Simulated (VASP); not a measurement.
These are PBE GGA with D3 dispersion (zero damping), VASP's PBE PAW potentials (set 64) (plane waves; VASP) values and carry that method's errors.

VASP input:

**INCAR**
```
SYSTEM=ZnF2
PREC=Accurate; ENCUT=520; LREAL=F
LASPH=T
EDIFF=1E-7; NELM=100; ALGO=Normal
LMAXMIX=4
ISMEAR=-5
GGA=PE; IVDW=11
ISIF=2
LWAVE=F; LCHARG=T; LORBIT=11
NEDOS=601
LEFG=T
```

**KPOINTS**
```
Automatic
0
gamma
5 5 8
0 0 0
```

### POSCAR
```
ZnF2
1
    4.7538996078     0.0000000000     0.0000000000
    0.0000000000     4.7538996078     0.0000000000
    0.0000000000     0.0000000000     3.1937489425
Zn F
2 4
Direct
  0.0000000000   0.0000000000   0.0000000000
  0.5000000000   0.5000000000   0.5000000000
  0.3036263905   0.3036263905   0.0000000000
  0.8036263905   0.1963736095   0.5000000000
  0.1963736095   0.8036263905   0.5000000000
  0.6963736095   0.6963736095   0.0000000000
```

POTCAR, in this order: Zn F (PBE.64 set). Program: vasp_std.

What VASP printed:

OSZICAR:
```
       N       E                     dE             d eps       ncg     rms          rms(c)
DAV:   1     0.603957222107E+03    0.60396E+03   -0.27719E+04  1868   0.228E+03
DAV:   2     0.417542445659E+02   -0.56220E+03   -0.53993E+03  2066   0.538E+02
DAV:   3    -0.246446033472E+02   -0.66399E+02   -0.66022E+02  2126   0.195E+02
DAV:   4    -0.260708491027E+02   -0.14262E+01   -0.14250E+01  2161   0.311E+01
DAV:   5    -0.260844105719E+02   -0.13561E-01   -0.13560E-01  2119   0.293E+00    0.140E+01
DAV:   6    -0.231471830269E+02    0.29372E+01   -0.89110E+00  3001   0.485E+01    0.836E+00
DAV:   7    -0.232733099930E+02   -0.12613E+00   -0.23577E+00  1888   0.109E+01    0.529E+00
DAV:   8    -0.233055649755E+02   -0.32255E-01   -0.80116E-01  2972   0.193E+01    0.205E+00
DAV:   9    -0.232308944531E+02    0.74671E-01   -0.26527E-01  3221   0.161E+01    0.246E-01
DAV:  10    -0.232365079716E+02   -0.56135E-02   -0.68939E-02  2755   0.302E+00    0.269E-01
DAV:  11    -0.232358258036E+02    0.68217E-03   -0.60809E-03  2824   0.155E+00    0.928E-02
DAV:  12    -0.232359707863E+02   -0.14498E-03   -0.17888E-03  1958   0.302E-01    0.391E-02
DAV:  13    -0.232359394916E+02    0.31295E-04   -0.87022E-05  2586   0.203E-01    0.986E-03
DAV:  14    -0.232359392120E+02    0.27961E-06   -0.19840E-05  2200   0.155E-01    0.781E-03
DAV:  15    -0.232359387698E+02    0.44212E-06   -0.11980E-05  2812   0.797E-02    0.233E-03
DAV:  16    -0.232359388443E+02   -0.74461E-07   -0.84594E-07  2077   0.657E-03
   1 F= -.24029652E+02 E0= -.24029652E+02  d E =0.000000E+00
```

OUTCAR:
```
------------------------ aborting loop because EDIFF is reached ----------------------------------------
 Edisp (eV)   -0.79371
  FORCE on cell =-STRESS in cart. coord.  units (eV):
  Direction    XX          YY          ZZ          XY          YZ          ZX
  --------------------------------------------------------------------------------------
  Total      -0.06808    -0.06808    -0.03618    -0.00000     0.00000     0.00000
  in kB      -1.51124    -1.51124    -0.80308    -0.00000     0.00000     0.00000
  external pressure =       -1.28 kB  Pullay stress =        0.00 kB
  volume of cell :       72.18
      direct lattice vectors                 reciprocal lattice vectors
     4.753899608  0.000000000  0.000000000     0.210353622  0.000000000  0.000000000
     0.000000000  4.753899608  0.000000000     0.000000000  0.210353622  0.000000000
     0.000000000  0.000000000  3.193748943     0.000000000  0.000000000  0.313111650
 POSITION                                       TOTAL-FORCE (eV/Angst)
 -----------------------------------------------------------------------------------
      0.00000      0.00000      0.00000         0.000000      0.000000      0.000000
      2.37695      2.37695      1.59687         0.000000      0.000000      0.000000
      1.44341      1.44341      0.00000         0.001115      0.001115      0.000000
      3.82036      0.93354      1.59687         0.001115     -0.001115      0.000000
      0.93354      3.82036      1.59687        -0.001115      0.001115      0.000000
      3.31049      3.31049      0.00000        -0.001115     -0.001115      0.000000
 -----------------------------------------------------------------------------------
    total drift:                               -0.000000      0.000000      0.000000
  FREE ENERGIE OF THE ION-ELECTRON SYSTEM (eV)
  ---------------------------------------------------
  free  energy   TOTEN  =       -24.0296518326 eV

  energy  without entropy=      -24.0296518326  energy(sigma->0) =      -24.02965183

 total charge

# of ion       s       p       d       tot
------------------------------------------
    1        0.323   0.330   9.931  10.585
    2        0.323   0.330   9.931  10.585
    3        1.735   4.355   0.000   6.091
    4        1.735   4.355   0.000   6.091
    5        1.735   4.355   0.000   6.091
    6        1.735   4.355   0.000   6.091
--------------------------------------------------
tot          7.588  18.082  19.863  45.532

 Electric field gradients after diagonalization (V/A^2)
 (convention: |V_zz| > |V_xx| > |V_yy|)
----------------------------------------------------------------------
 ion       V_xx      V_yy      V_zz     asymmetry (V_yy - V_xx)/ V_zz
----------------------------------------------------------------------
   1     -12.413   -10.708    23.121       0.074
   2     -12.413   -10.708    23.121       0.074
   3      64.592    27.641   -92.232       0.401
   4      64.592    27.641   -92.232       0.401
   5      64.592    27.641   -92.232       0.401
   6      64.592    27.641   -92.232       0.401
```
(Selected blocks of OUTCAR.)

The compound is ZnF2 in the rutile structure. It was relaxed first.
